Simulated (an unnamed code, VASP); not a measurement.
# MgBe2 in two plane-wave programs, part 2 of 2

Aim: how closely do two programs agree when they are given the same cell, functional and k mesh? The cell is generated by rule, not measured, and may not be a known phase. The cell is taken from a series of runs on this material, whose earlier steps may have relaxed, scaled, displaced or heated it; both programs get it as it stands.

VASP 6.6.1 and the unnamed code.

So far: Starting point; VASP: zone-centre phonons, PBEsol.

The structure was built from a prototype and need not be the compound's stable phase.

### 3. The unnamed code: zone-centre phonons, PBEsol

Level of this step: the unnamed code beside VASP: Kohn-Sham DFT, plane waves, PBEsol (unnamed code).

The unnamed code runs on its default PAW (the set named soft_2) files.

The same cell, functional, mesh and smearing now go to the unnamed code, which takes its cutoff from its data sets.

input.yaml

```yaml
crystal:
  lattice:
    - [-1.3868309658, 1.3868309658, 4.7111559481]
    - [1.3868309658, -1.3868309658, 4.7111559481]
    - [1.3868309658, 1.3868309658, -4.7111559481]
  atoms:
    - { symbol: Be, position: [0.3015106231, 0.3015106231, 0.0] }
    - { symbol: Be, position: [0.6984893769, 0.6984893769, 0.0] }
    - { symbol: Mg, position: [0.0, 0.0, 0.0] }
kpoints:
  mp_grid: { grid: [20, 20, 20] }
hamiltonian:
  xc: pbesol
scf:
  occupations: { method: methfessel_paxton, width: 0.15 }
output:
  eigenvalues: true
phonons:
  method: dfpt
```

Launch:

```sh
> dft run input.yaml --threads 4 --pin off --max-ram 7168MiB --backend cpu --events-out ev --progress --plain --runs-dir out
```

Numbers of over 12 decimals in the logs are rounded to 6 here.

The log of the run:

```text
zone centre: on kpoints.mp_grid the ground state, and the responses unless they are solved on pairs of k-points, stand on 1166 of the mesh's 8000 k-points, reduced under 4 symmetry operations, with k and −k counted as one. Each operation leaves every solved displacement unchanged or reverses it
Engine: dft, aarch64-unknown-linux-gnu
Pseudopotentials: kind: paw
Pseudopotential: Be, paw, valence charge 2, recommended cutoff 420 eV (normal), Be.paw
Pseudopotential: Mg, paw, valence charge 10, recommended cutoff 420 eV (normal), Mg.paw
Functional definition: PBEsol
  exchange = pbesol_x
  correlation = pbesol_c
Crystal: 3 atoms, lattice volume = 36.244 Å³
Basis set: ecut = 420 eV, 739 PW (Γ), exchange–correlation on 72×72×72 points (8 copies of the dense FFT grid, shifted against one another)
Bands: 11, of which v1, the nominal top of the filled ones, is band 7 counted from 1 (6 counted from 0)
Symmetry: 16 space group operations
k-points: 1166 of 8000 (irreducible under 4 space group operations, time reversal used)
Non-local potential: Be, projectors of the file, l = 0: 2, l = 1: 2, l = 2: 1
Non-local potential: Mg, projectors of the file, l = 0: 3, l = 1: 2, l = 2: 1
PAW form: soft (Blöchl's): semilocal exchange-correlation on the pseudo side does not see the compensation charge
PAW frozen core: Be, regenerated for the run's functional, and the local potential with it (the file was generated under x = pbe(κ = 0.804, μ = 0.219515), c = pbe(β = 0.066725))
PAW frozen core: Mg, regenerated for the run's functional, and the local potential with it (the file was generated under x = pbe(κ = 0.804, μ = 0.219515), c = pbe(β = 0.066725))
PAW one-centre angular grid: Be, 110 points (default); XC on 64 Gauss nodes
PAW one-centre angular grid: Mg, 110 points (default); XC on 64 Gauss nodes
Initial density: superposition of atomic densities (neutral atoms: chi_scale 0, normalization atom), corrected by the library's trained network
Initial wavefunctions: pseudopotential atomic-orbital guess
Functional: x = pbesol(κ = 0.804, μ = 0.123457), c = pbesol(β = 0.046)
SCF iter   1: F=—  HF=-2091.824627 eV  |F-HF|=—  |Δ(HF+E_count)|=         —  Δρ=2.67e-3  dr2=2.00e-3  ethr=1.77e-3  ⟨swp⟩=5.3  Hψ=80999  notcnv=0
preconditioner: auto → none  [metal: Δε(μ)=0.011 eV  Ē_g=8.169 eV  σ=0.150 eV  W_gap=0.06  n_scr=2 (ndim 8)  ℏωp=15.1 eV  f_vac=0.000  D(μ)=0.53/eV (n_scr^D=2)  sad-step TF]
SCF iter   2: F=—  HF=-2091.823612 eV  |F-HF|=—  |Δ(HF+E_count)|=   1.01e-3  S|Δr|=    0.00e0  Δρ=1.45e-3  dr2=7.46e-4  ethr=1.43e-5  ⟨swp⟩=1.9  Hψ=27982  notcnv=0
SCF iter   3: F=—  HF=-2091.823351 eV  |F-HF|=—  |Δ(HF+E_count)|=   2.61e-4  S|Δr|=    0.00e0  Δρ=1.51e-4  dr2=8.88e-6  ethr=5.33e-6  ⟨swp⟩=2.7  Hψ=21356  notcnv=0
SCF iter   4: F=—  HF=-2091.823348 eV  |F-HF|=—  |Δ(HF+E_count)|=   2.73e-6  S|Δr|=    0.00e0  Δρ=5.40e-5  dr2=4.43e-6  ethr=6.34e-8  ⟨swp⟩=2.1  Hψ=20894  notcnv=0
SCF iter   5: F=—  HF=-2091.823348 eV  |F-HF|=—  |Δ(HF+E_count)|=   4.86e-7  S|Δr|=    0.00e0  Δρ=1.23e-5  dr2=3.79e-8  ethr=3.17e-8  ⟨swp⟩=1.9  Hψ=14908  notcnv=0
SCF iter   6: F=—  HF=-2091.823348 eV  |F-HF|=—  |Δ(HF+E_count)|=   1.13e-7  S|Δr|=    0.00e0  Δρ=2.66e-6  dr2=9.06e-10  ethr=2.71e-10  ⟨swp⟩=2.0  Hψ=19699  notcnv=0
SCF iter   7: F=-2091.823348 eV  HF=-2091.823348 eV  |F-HF|=1.00e-11  |Δ(HF+E_count)|=   1.01e-9  S|Δr|=    0.00e0  Δρ=1.90e-7  dr2=6.24e-12  ethr=1.00e-12  ⟨swp⟩=4.5  Hψ=59257  notcnv=0
SCF 1 converged in 7 iterations: F = -2091.823348 eV  dr2 = 6.24e-12
  greatest PAW one-centre occupation: 1.000 electrons in one spin orbital (limit 2), on the Mg atom at site 2 (counted from 0), in its partial waves of l = 0
DFPT response loops at Γ: preconditioner auto → Kerker (q_TF=auto, 2.328 Å⁻¹) (partly filled bands, converged f_vac=0.000); β = 1.00, the filter's whole step (`scf.mixing.beta` (0.50) is not read by the response loops under this deck's `scf.mixing.preconditioner`; to damp them name `kerker` or `kerker_dos`, under which they read `scf.mixing.beta`, and type it under 1.00, their step now; both keys bind the ground state too); Broyden in place of MSR1
SCF converged after 7 iterations
Stability not checked: this state was not tested for a lower state beside it, because cold or Methfessel-Paxton smearing, or corrected tetrahedra, fill the levels in a way that the test cannot read (fill_not_monotonic; see scf.lower_state_search)
Free energy (F): -2091.823348 eV
Harris-Foulkes:  -2091.823348 eV  (|F-HF|=1.00e-11)
Internal energy: -2091.824058 eV  (E = F + TS)
E sigma→0 (E₀):  -2091.823525 eV
Entropy (-TS):   0.000710 eV (0.237 meV/atom)
Fermi energy:    7.247060 eV
--- Per-component energies (eV) ---
  E_band       = -326.671792
  E_kinetic    = 114.551655
  E_local      = -1716.523373  (includes V_loc(G=0)·N_el)
  E_nonlocal   = 104.908277
  E_hartree    = 637.902112
  E_xc         = -66.986943
  E_vxc        = -77.630749  (∫ρ·V_xc dr)
  E_paw        = -394.790339  (= ΣΔE_a)
  E_vpaw       = -27.781760  (= ΣTr[D̂ρ^β])
  E_aug_tail   = -0.000003  (compensation charges beyond the density's cutoff)
  E_ewald      = -770.963369
  E_core_change = 0.077925  (= ΣΔE_core)
  E_smearing   = 0.000710  (= −TS)
  E_closure    = -0.000000  (closes the sum)
  Σ components = -2091.823348   (vs F -2091.823348, Δ=0.00e0)
--- Band table (eV; the first three rows and the last of 1166) ---
  k-point 0: bands = [... 3 lower, -35.0123, -2.1458, 3.4601, 4.1044, 11.9099, 11.9099, 16.7557, 17.2819]
  k-point 1: bands = [... 3 lower, -35.0140, -2.0636, 3.5376, 4.1819, 11.4196, 11.8050, 15.4356, 16.7066]
  k-point 2: bands = [... 3 lower, -35.0190, -1.8176, 3.7700, 4.4125, 10.3588, 11.5282, 14.0211, 15.6652]
  k-point 1165: bands = [... 3 lower, -35.0123, -1.0629, -0.1746, 9.9741, 11.7292, 11.7292, 11.8205, 15.4962]
--- Phonons (Γ-DFPT): 4 representative perturbations + reference, on 1166 of 8000 k-points (Σ response iterations 11) ---
  k mesh reduced under 4 symmetry operations, with k and −k counted as one. Each operation leaves every solved displacement unchanged or reverses it
  ASR residual: 1.023e-4 → 0.000e0 eV/Å²; symmetrization residual: 9.921e-7 eV/Å²
  ASR residual per site (eV/Å²): 3.65e-5 3.65e-5 1.02e-4
  Γ frequencies (cm⁻¹): 0.00 0.00 0.00 269.08 269.08 357.88 497.45 562.23 562.23
  non-analytic LO–TO correction: not included (Born effective charges unavailable; polar crystals: no LO–TO splitting at Γ)
```

Elapsed: 61 s, on 4 threads of Arm Neoverse V2, shared host.

### 4. Differences

Known differences besides the potentials themselves: the data sets hold 14 valence electrons in the unnamed code (on its default PAW (the set named soft_2) files) and 6 in VASP; the cutoff is 420 eV in the unnamed code and 600 eV in VASP; the unnamed code makes its cores anew for this functional, VASP keeps those of its PBE data sets. Total energies have different zeros and are not compared.

Both answers:

```csv
quantity,unnamed code,VASP,difference
optical mode 1 to 2 (cm⁻¹),269.1,270.3,-0.46 %
optical mode 3 (cm⁻¹),357.9,359.7,-0.50 %
optical mode 4 (cm⁻¹),497.4,498.5,-0.21 %
optical mode 5 to 6 (cm⁻¹),562.2,564.8,-0.45 %
```

Modes are paired by rising frequency, not by their patterns, so a pair may set unlike modes beside each other; they are those without the splitting of longitudinal modes.

### 5. Outcome

```
r.m.s. difference of the optical zone-centre modes, each program's sorted by frequency (zone-centre phonons, PBEsol) : 1.8 cm⁻¹
```

What this shows: The r.m.s. difference of the optical zone-centre modes, each program's sorted by frequency is 1.8 cm⁻¹ (zone-centre phonons, PBEsol). The data sets hold unlike numbers of valence electrons (14 in the unnamed code and 6 in VASP), so part of the differences may come from the potentials. Such differences can come from data sets, numerical settings and the points named under the comparisons, not from the functional's error against experiment.

[Lines on the potential files, build, host, timing and source positions are cut from VASP's logs without a mark.]

[Logs are printed without paths, hosts, clocks, repeated set-up lines and the standing remarks that a program may print on its own settings, such as how far it seeks lower states.]

[Hosts, paths, dates, database ids (printed as entryN), source tags and the programs' standing remarks are cut or masked in the printed files.]

[VASP runs that did not converge can be left out without a line of their own.]
